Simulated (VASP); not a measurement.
Computed with PBE GGA, VASP's PBE PAW potentials (set 64) (plane waves; VASP).

VASP input:

### KPOINTS
```
kpoints
0
gamma
 1 1 1
```

File POSCAR:
```
Cd32Te33
1.0
 13.2498873621   0.0000000000   0.0000000000
  0.0000000000  13.2498873621   0.0000000000
  0.0000000000   0.0000000000  13.2498873621
Cd Te
32 33
Cartesian
  6.6249436811   0.0000000000   0.0000000000
  9.9374155216   3.3124718405   0.0000000000
  9.9374155216   0.0000000000   3.3124718405
  0.0000000000   0.0000000000   0.0000000000
  3.3124718405   3.3124718405   0.0000000000
  6.6249436811   6.6249436811   0.0000000000
  9.9374155216   9.9374155216   0.0000000000
  3.3124718405   0.0000000000   3.3124718405
  6.6001133921   3.2684424648   3.3561434693
  9.9374155216   6.6249436811   3.3124718405
  6.6249436811   0.0000000000   6.6249436811
  9.9374155216   3.3124718405   6.6249436811
  9.9374155216   0.0000000000   9.9374155216
  0.0000000000   6.6249436811   0.0000000000
  3.3124718405   9.9374155216   0.0000000000
  0.0000000000   3.3124718405   3.3124718405
  3.2806986106   6.6478659862   3.3244894884
  6.6249436811   9.9374155216   3.3124718405
  0.0000000000   0.0000000000   6.6249436811
  3.3530694954   3.3043099099   6.6302701358
  6.6195112272   6.5967744205   6.6643753458
  9.9374155216   9.9374155216   6.6249436811
  3.3124718405   0.0000000000   9.9374155216
  6.6249436811   3.3124718405   9.9374155216
  9.9374155216   6.6249436811   9.9374155216
  0.0000000000   9.9374155216   3.3124718405
  0.0000000000   6.6249436811   6.6249436811
  3.3124718405   9.9374155216   6.6249436811
  0.0000000000   3.3124718405   9.9374155216
  3.3124718405   6.6249436811   9.9374155216
  6.6249436811   9.9374155216   9.9374155216
  0.0000000000   9.9374155216   9.9374155216
  8.2811796013   1.6562359203   1.6562359203
 11.5936514418   4.9687077608   1.6562359203
 11.5936514418   1.6562359203   4.9687077608
  1.6562359203   1.6562359203   1.6562359203
  4.9687077608   4.9687077608   1.6562359203
  8.2811796013   8.2811796013   1.6562359203
 11.5936514418  11.5936514418   1.6562359203
  4.9687077608   1.6562359203   4.9687077608
  8.2811796013   4.9687077608   4.9687077608
 11.5936514418   8.2811796013   4.9687077608
  8.2811796013   1.6562359203   8.2811796013
 11.5936514418   4.9687077608   8.2811796013
 11.5936514418   1.6562359203  11.5936514418
  1.6562359203   8.2811796013   1.6562359203
  4.9687077608  11.5936514418   1.6562359203
  1.6562359203   4.9687077608   4.9687077608
  4.9687077608   8.2811796013   4.9687077608
  8.2811796013  11.5936514418   4.9687077608
  1.6562359203   1.6562359203   8.2811796013
  4.9687077608   4.9687077608   8.2811796013
  8.2811796013   8.2811796013   8.2811796013
 11.5936514418  11.5936514418   8.2811796013
  4.9687077608   1.6562359203  11.5936514418
  8.2811796013   4.9687077608  11.5936514418
 11.5936514418   8.2811796013  11.5936514418
  1.6562359203  11.5936514418   4.9687077608
  1.6562359203   8.2811796013   8.2811796013
  4.9687077608  11.5936514418   8.2811796013
  1.6562359203   4.9687077608  11.5936514418
  4.9687077608   8.2811796013  11.5936514418
  8.2811796013  11.5936514418  11.5936514418
  1.6562359203  11.5936514418  11.5936514418
  4.9812289043   4.9970492699   4.9731729728
```

INCAR:
```
SYSTEM = Cd32Te33
PREC = Normal
ENCUT = 400
EDIFF = 1E-5
NELM = 100
ALGO = Fast
LREAL = Auto
LASPH = .TRUE.
ISMEAR = 0
SIGMA = 0.05
GGA = PE
LMAXMIX = 4
LWAVE = .FALSE.
LCHARG = .FALSE.
NELMIN = 4
ISYM = 0
NELECT = 584.0
IBRION = 2
ISIF = 2
NSW = 60
EDIFFG = -0.03
```

POTCAR, in this order: Cd Te (PBE.64 set). Program: vasp_gam.

The run wrote:

### OUTCAR
```
 ion  position               nearest neighbor table
   1  0.500  0.000  0.000-  33 2.87  47 2.87  55 2.87  63 2.87
   2  0.750  0.250  0.000-  33 2.87  34 2.87  45 2.87  56 2.87
   3  0.750  0.000  0.250-  33 2.87  35 2.87  39 2.87  50 2.87
   4  0.000  0.000  0.000-  36 2.87  39 2.87  45 2.87  64 2.87
   5  0.250  0.250  0.000-  36 2.87  37 2.87  55 2.87  61 2.87
   6  0.500  0.500  0.000-  37 2.87  38 2.87  56 2.87  62 2.87
   7  0.750  0.750  0.000-  38 2.87  39 2.87  57 2.87  63 2.87
   8  0.250  0.000  0.250-  36 2.87  40 2.87  47 2.87  58 2.87
   9  0.498  0.247  0.253-  40 2.80  65 2.87  33 2.88  41 2.88  37 2.91
  10  0.750  0.500  0.250-  34 2.87  38 2.87  41 2.87  42 2.87
  11  0.500  0.000  0.500-  40 2.87  43 2.87  50 2.87  60 2.87
  12  0.750  0.250  0.500-  35 2.87  41 2.87  43 2.87  44 2.87
  13  0.750  0.000  0.750-  43 2.87  45 2.87  54 2.87  63 2.87
  14  0.000  0.500  0.000-  34 2.87  46 2.87  57 2.87  61 2.87
  15  0.250  0.750  0.000-  46 2.87  47 2.87  62 2.87  64 2.87
  16  0.000  0.250  0.250-  34 2.87  35 2.87  36 2.87  48 2.87
  17  0.248  0.502  0.251-  46 2.84  48 2.86  49 2.87  65 2.89  37 2.91
  18  0.500  0.750  0.250-  38 2.87  47 2.87  49 2.87  50 2.87
  19  0.000  0.000  0.500-  35 2.87  51 2.87  54 2.87  58 2.87
  20  0.253  0.249  0.500-  40 2.84  52 2.85  65 2.87  51 2.88  48 2.90
  21  0.500  0.498  0.503-  52 2.83  65 2.85  53 2.87  41 2.88  49 2.90
  22  0.750  0.750  0.500-  42 2.87  50 2.87  53 2.87  54 2.87
  23  0.250  0.000  0.750-  51 2.87  55 2.87  60 2.87  64 2.87
  24  0.500  0.250  0.750-  43 2.87  52 2.87  55 2.87  56 2.87
  25  0.750  0.500  0.750-  44 2.87  53 2.87  56 2.87  57 2.87
  26  0.000  0.750  0.250-  39 2.87  42 2.87  46 2.87  58 2.87
  27  0.000  0.500  0.500-  42 2.87  44 2.87  48 2.87  59 2.87
  28  0.250  0.750  0.500-  49 2.87  58 2.87  59 2.87  60 2.87
  29  0.000  0.250  0.750-  44 2.87  45 2.87  51 2.87  61 2.87
  30  0.250  0.500  0.750-  52 2.87  59 2.87  61 2.87  62 2.87
  31  0.500  0.750  0.750-  53 2.87  60 2.87  62 2.87  63 2.87
  32  0.000  0.750  0.750-  54 2.87  57 2.87  59 2.87  64 2.87
  33  0.625  0.125  0.125-   1 2.87   2 2.87   3 2.87   9 2.88
  34  0.875  0.375  0.125-   2 2.87  10 2.87  14 2.87  16 2.87
  35  0.875  0.125  0.375-   3 2.87  12 2.87  16 2.87  19 2.87
  36  0.125  0.125  0.125-   4 2.87   5 2.87   8 2.87  16 2.87
  37  0.375  0.375  0.125-   5 2.87   6 2.87   9 2.91  17 2.91  65 3.32
  38  0.625  0.625  0.125-   6 2.87   7 2.87  10 2.87  18 2.87
  39  0.875  0.875  0.125-   3 2.87   4 2.87   7 2.87  26 2.87
...
```

OSZICAR:
```
...
RMM:   8    -0.146870824618E+03    0.31024E-04   -0.11434E-04   557   0.139E-02    0.422E-02
RMM:   9    -0.146870824992E+03   -0.37382E-06   -0.45528E-05   510   0.863E-03
   6 F= -.14687082E+03 E0= -.14682653E+03  d E =-.158078E+00
       N       E                     dE             d eps       ncg     rms          rms(c)
DAV:   1    -0.146870527278E+03    0.29734E-03   -0.41504E+00   736   0.322E+00    0.690E-01
RMM:   2    -0.146878478440E+03   -0.79512E-02   -0.45592E-02   700   0.325E-01    0.112E+00
RMM:   3    -0.146873580818E+03    0.48976E-02   -0.69755E-03   700   0.129E-01    0.240E-01
RMM:   4    -0.146873549009E+03    0.31809E-04   -0.99560E-04   700   0.516E-02    0.145E-01
RMM:   5    -0.146873534776E+03    0.14234E-04   -0.27721E-04   690   0.253E-02    0.822E-02
RMM:   6    -0.146873509748E+03    0.25027E-04   -0.89084E-05   584   0.135E-02    0.400E-02
RMM:   7    -0.146873508460E+03    0.12882E-05   -0.24324E-05   445   0.709E-03
   7 F= -.14687351E+03 E0= -.14682957E+03  d E =-.160761E+00
       N       E                     dE             d eps       ncg     rms          rms(c)
DAV:   1    -0.146885246940E+03   -0.11737E-01   -0.20872E+01   728   0.718E+00    0.913E-01
RMM:   2    -0.146901496007E+03   -0.16249E-01   -0.13946E-01   700   0.649E-01    0.122E+00
RMM:   3    -0.146897798883E+03    0.36971E-02   -0.21368E-02   700   0.252E-01    0.380E-01
RMM:   4    -0.146897511040E+03    0.28784E-03   -0.31353E-03   700   0.998E-02    0.182E-01
RMM:   5    -0.146897411726E+03    0.99314E-04   -0.96685E-04   702   0.510E-02    0.107E-01
RMM:   6    -0.146897406519E+03    0.52069E-05   -0.21686E-04   703   0.224E-02    0.645E-02
RMM:   7    -0.146897403015E+03    0.35038E-05   -0.50633E-05   500   0.106E-02
   8 F= -.14689740E+03 E0= -.14685355E+03  d E =-.238946E-01
       N       E                     dE             d eps       ncg     rms          rms(c)
DAV:   1    -0.146892717372E+03    0.46891E-02   -0.29898E+01   712   0.855E+00    0.108E+00
RMM:   2    -0.146915608516E+03   -0.22891E-01   -0.19954E-01   700   0.778E-01    0.142E+00
RMM:   3    -0.146910809639E+03    0.47989E-02   -0.30356E-02   700   0.300E-01    0.450E-01
RMM:   4    -0.146910420952E+03    0.38869E-03   -0.45250E-03   701   0.119E-01    0.222E-01
RMM:   5    -0.146910271515E+03    0.14944E-03   -0.13574E-03   701   0.607E-02    0.125E-01
RMM:   6    -0.146910270829E+03    0.68563E-06   -0.31609E-04   712   0.269E-02    0.753E-02
RMM:   7    -0.146910265698E+03    0.51307E-05   -0.71207E-05   564   0.126E-02
   9 F= -.14691027E+03 E0= -.14686657E+03  d E =-.367572E-01
       N       E                     dE             d eps       ncg     rms          rms(c)
DAV:   1    -0.146909859209E+03    0.41162E-03   -0.15575E+00   752   0.195E+00    0.240E-01
RMM:   2    -0.146911031444E+03   -0.11722E-02   -0.10456E-02   700   0.177E-01    0.323E-01
RMM:   3    -0.146910828477E+03    0.20297E-03   -0.15906E-03   700   0.688E-02    0.108E-01
RMM:   4    -0.146910805837E+03    0.22640E-04   -0.24069E-04   701   0.275E-02    0.527E-02
RMM:   5    -0.146910799448E+03    0.63888E-05   -0.74211E-05   620   0.141E-02
  10 F= -.14691080E+03 E0= -.14686714E+03  d E =-.372910E-01
       N       E                     dE             d eps       ncg     rms          rms(c)
DAV:   1    -0.146915933180E+03   -0.51273E-02   -0.17951E+01   700   0.672E+00    0.108E+00
RMM:   2    -0.146935096840E+03   -0.19164E-01   -0.13472E-01   700   0.623E-01    0.153E+00
RMM:   3    -0.146927038186E+03    0.80587E-02   -0.20311E-02   700   0.240E-01    0.498E-01
RMM:   4    -0.146926750373E+03    0.28781E-03   -0.30151E-03   701   0.961E-02    0.270E-01
RMM:   5    -0.146926674654E+03    0.75719E-04   -0.72326E-04   700   0.452E-02    0.165E-01
RMM:   6    -0.146926597276E+03    0.77377E-04   -0.31161E-04   705   0.266E-02    0.596E-02
RMM:   7    -0.146926601974E+03   -0.46974E-05   -0.69420E-05   606   0.132E-02
  11 F= -.14692660E+03 E0= -.14688376E+03  d E =-.158025E-01
       N       E                     dE             d eps       ncg     rms          rms(c)
DAV:   1    -0.146910613360E+03    0.15984E-01   -0.48389E+01   712   0.110E+01    0.175E+00
RMM:   2    -0.146959090454E+03   -0.48477E-01   -0.36304E-01   700   0.103E+00    0.230E+00
RMM:   3    -0.146940960621E+03    0.18130E-01   -0.54014E-02   700   0.394E-01    0.828E-01
RMM:   4    -0.146940102911E+03    0.85771E-03   -0.80980E-03   701   0.158E-01    0.442E-01
RMM:   5    -0.146939816736E+03    0.28617E-03   -0.20574E-03   700   0.756E-02    0.225E-01
RMM:   6    -0.146939707321E+03    0.10942E-03   -0.73205E-04   707   0.409E-02    0.943E-02
RMM:   7    -0.146939715361E+03   -0.80405E-05   -0.15826E-04   695   0.198E-02    0.427E-02
RMM:   8    -0.146939716409E+03   -0.10477E-05   -0.32780E-05   469   0.763E-03
  12 F= -.14693972E+03 E0= -.14689857E+03  d E =-.289170E-01
       N       E                     dE             d eps       ncg     rms          rms(c)
DAV:   1    -0.146938004595E+03    0.17108E-02   -0.39489E+00   752   0.315E+00    0.493E-01
RMM:   2    -0.146941992394E+03   -0.39878E-02   -0.29946E-02   700   0.292E-01    0.701E-01
RMM:   3    -0.146940552735E+03    0.14397E-02   -0.44411E-03   700   0.113E-01    0.244E-01
RMM:   4    -0.146940477110E+03    0.75625E-04   -0.67223E-04   701   0.451E-02    0.132E-01
RMM:   5    -0.146940457457E+03    0.19653E-04   -0.16657E-04   696   0.214E-02    0.763E-02
RMM:   6    -0.146940443597E+03    0.13860E-04   -0.72635E-05   595   0.127E-02    0.271E-02
RMM:   7    -0.146940444488E+03   -0.89152E-06   -0.14020E-05   422   0.581E-03
  13 F= -.14694044E+03 E0= -.14689986E+03  d E =-.296450E-01
       N       E                     dE             d eps       ncg     rms          rms(c)
DAV:   1    -0.146930520454E+03    0.99231E-02   -0.36700E+01   712   0.921E+00    0.150E+00
RMM:   2    -0.146958809501E+03   -0.28289E-01   -0.23105E-01   700   0.819E-01    0.173E+00
RMM:   3    -0.146950522539E+03    0.82870E-02   -0.33698E-02   700   0.307E-01    0.870E-01
RMM:   4    -0.146949262990E+03    0.12595E-02   -0.51961E-03   701   0.124E-01    0.451E-01
RMM:   5    -0.146948913994E+03    0.34900E-03   -0.12506E-03   700   0.585E-02    0.223E-01
RMM:   6    -0.146948824225E+03    0.89770E-04   -0.53244E-04   706   0.334E-02    0.688E-02
RMM:   7    -0.146948824787E+03   -0.56245E-06   -0.10021E-04   635   0.155E-02    0.335E-02
RMM:   8    -0.146948825822E+03   -0.10354E-05   -0.19973E-05   437   0.610E-03
  14 F= -.14694883E+03 E0= -.14691086E+03  d E =-.838133E-02
       N       E                     dE             d eps       ncg     rms          rms(c)
DAV:   1    -0.146948823548E+03    0.12394E-05   -0.10872E-03   740   0.509E-02    0.158E-02
RMM:   2    -0.146948825432E+03   -0.18848E-05   -0.10522E-05   401   0.537E-03    0.251E-02
RMM:   3    -0.146948823418E+03    0.20145E-05   -0.20271E-06   335   0.210E-03    0.552E-03
RMM:   4    -0.146948823295E+03    0.12309E-06   -0.96391E-08    87   0.972E-04
  15 F= -.14694882E+03 E0= -.14691080E+03  d E =-.837881E-02
       N       E                     dE             d eps       ncg     rms          rms(c)
DAV:   1    -0.146948016003E+03    0.80742E-03   -0.40790E+00   712   0.311E+00    0.549E-01
RMM:   2    -0.146951627546E+03   -0.36115E-02   -0.34854E-02   700   0.307E-01    0.454E-01
RMM:   3    -0.146951486624E+03    0.14092E-03   -0.50661E-03   700   0.116E-01    0.374E-01
RMM:   4    -0.146951201750E+03    0.28487E-03   -0.79357E-04   701   0.479E-02    0.158E-01
RMM:   5    -0.146951182432E+03    0.19317E-04   -0.19299E-04   662   0.224E-02    0.118E-01
RMM:   6    -0.146951158381E+03    0.24051E-04   -0.99735E-05   618   0.143E-02    0.411E-02
RMM:   7    -0.146951158769E+03   -0.38724E-06   -0.25070E-05   456   0.749E-03
  16 F= -.14695116E+03 E0= -.14691422E+03  d E =-.233547E-02
```

### OUTCAR
```
------------------------ aborting loop because EDIFF is reached ----------------------------------------
  FORCE on cell =-STRESS in cart. coord.  units (eV):
  Direction    XX          YY          ZZ          XY          YZ          ZX
  --------------------------------------------------------------------------------------
  Total       26.7672087     28.0524367     27.2036524     -0.0023829      0.0077627      0.0520961
  in kB       18.4364419     19.3216680     18.7370511     -0.0016413      0.0053467      0.0358822
  external PRESSURE =      18.8317203 kB  Pullay stress =       0.0000000 kB
  volume of cell :     2326.14
      direct lattice vectors                 reciprocal lattice vectors
    13.249887362  0.000000000  0.000000000     0.075472340  0.000000000  0.000000000
     0.000000000 13.249887362  0.000000000     0.000000000  0.075472340  0.000000000
     0.000000000  0.000000000 13.249887362     0.000000000  0.000000000  0.075472340
  FREE ENERGIE OF THE ION-ELECTRON SYSTEM (eV)
  ---------------------------------------------------
  free  energy   TOTEN  =      -146.9511587686 eV

  energy  without entropy=     -146.8772887531  energy(sigma->0) =     -146.91422376

 reached required accuracy - stopping structural energy minimisation
```
(Selected blocks of OUTCAR.)

File CONTCAR:
```
Cd32Te33
   1.00000000000000
    13.2498873621000008    0.0000000000000000    0.0000000000000000
     0.0000000000000000   13.2498873621000008    0.0000000000000000
     0.0000000000000000    0.0000000000000000   13.2498873621000008
  Cd              Te
    32    33
Direct
     0.5011154586219835    0.9993168873060453    0.9994278534281636
     0.7501784476307495    0.2491732946665654    0.9997891778125283
     0.7502357384835792    0.9998709402515722    0.2491292986257706
     0.0007677294560191    0.0008101076002066    0.0007679193298282
     0.2475806704252912    0.2478575192718790    0.9940037722861303
     0.5021007699072795    0.5019645530766806    0.9949316902123178
     0.7495940295551408    0.7495422993709850    0.0007103270033043
     0.2473705908951537    0.9930944100390652    0.2475631208464880
     0.4988509034650699    0.2480723961817858    0.2508288648362145
     0.7555096661409921    0.5019570844824884    0.2476019911181029
     0.5025185755710686    0.9930918472445013    0.5024661156764347
     0.7558531860856940    0.2475403244865294    0.5021688476664045
     0.7496019436447988    0.0007721651359437    0.7495162446097573
     0.9994306012472989    0.5011616030460537    0.9997527918360943
     0.2491530992694710    0.7501757025349342    0.9994840697160420
     0.9943315634500923    0.2476655182872055    0.2475104323252582
     0.2509289839378699    0.5020028130446674    0.2507342867943384
     0.5019996472128313    0.7568757259728374    0.2476041509506260
     0.9992149925798284    0.9995329435866390    0.5011274884573121
     0.2512501762790257    0.2488023166816911    0.5004317408472390
     0.4990706304071612    0.5012175393282399    0.5002040470141328
     0.7505340182283007    0.7500142292515856    0.5010039005384354
     0.2491032472349004    0.9997472727884591    0.7503972983758408
     0.5023359459388660    0.2473600352489710    0.7564076835201280
     0.7502564351367175    0.5007721636153887    0.7503171356004019
     0.9992635571335119    0.7500293497508252    0.2491625376594367
     0.9948766109021501    0.5020616063420443    0.5022953953865005
     0.2474476673024759    0.7571252924965594    0.5020744424574438
     0.9996165992524262    0.2491658657550626    0.7501798069331658
     0.2474389502298264    0.5021473468159565    0.7562118918131963
     0.5009552103297263    0.7500817232404640    0.7505963953471189
     0.0007843192219483    0.7494994141411579    0.7495339134745539
     0.6246047410963708    0.1251105584775970    0.1251501139651834
     0.8750002276694330    0.3749579261887580    0.1212104325670681
     0.8751254611133581    0.1213051623935522    0.3749255703882825
     0.1252350449412540    0.1249750391251925    0.1250554332621772
     0.3745654315609941    0.3749329688842290    0.1069194404447221
     0.6249132718266528    0.6253856429189505    0.1251863194703336
     0.8751125085043090    0.8752644132957095    0.1235627441322747
     0.3749221248580839    0.1036753272931421    0.3752763357939193
     0.6431475874161253    0.3746718223720313    0.3750276827199109
     0.8749573786761776    0.6283919990326975    0.3751905793776497
     0.6249385762031738    0.1249285886946981    0.6250125433872532
     0.8750525074150407    0.3750285822962057    0.6287828821011608
     0.8751573915900864    0.1235839820420775    0.8751674957302080
     0.1251871522498053    0.6249418814310246    0.1252200034245656
     0.3748696256528442    0.8750188360221218    0.1203964475219367
     0.1072695828505419    0.3750194081693503    0.3747786004909334
     0.3750063922263216    0.6460435020242131    0.3751660875993063
     0.6297322843793930    0.8748131832481433    0.3749808180633590
     0.1251568203006697    0.1251876455405178    0.6247377158298704
     0.3751918061061432    0.3749475139615257    0.6446294079181869
     0.6247676163577622    0.6247684876810858    0.6248136091478429
     0.8748713554151657    0.8749346503126552    0.6266393639241417
     0.3749634394551558    0.1209923276282137    0.8752788672803689
     0.6289360335737405    0.3750864237583731    0.8752520101549839
     0.8749428203666993    0.6264862316728171    0.8749570709058163
     0.1199563132201914    0.8750603513535385    0.3749573975616111
     0.1251892361867649    0.6253005170659741    0.6249448637691921
     0.3750025610394490    0.8748138823632875    0.6297395250795562
     0.1206443142002723    0.3750391279355810    0.8752156532337045
     0.3752020970339218    0.6285981738232609    0.8752413262617194
     0.6267376798317774    0.8748817839804973    0.8748114029321539
     0.1235093569265494    0.8752064086032496    0.8751746250560644
     0.3751882945785244    0.3749493593667407    0.3755809980058305
```

The cell is charged, with a uniform compensating background. The supercell is sampled at Γ alone, which is coarse: total energies, pressure and levels can be off, energies of defects by several tenths of an eV.

The cell is a supercell with a defect, built from CdTe (zinc blende): Te_i, charge -2. The run is not spin-polarised, so no state with unpaired spins was tried. It ends with four partly filled levels between 2.48 and 2.54 eV (occupations 1.86, 1.69, 1.60 and 0.85), so the energy and geometry are those of a smeared occupation, not of a clean closed-shell -2 defect.
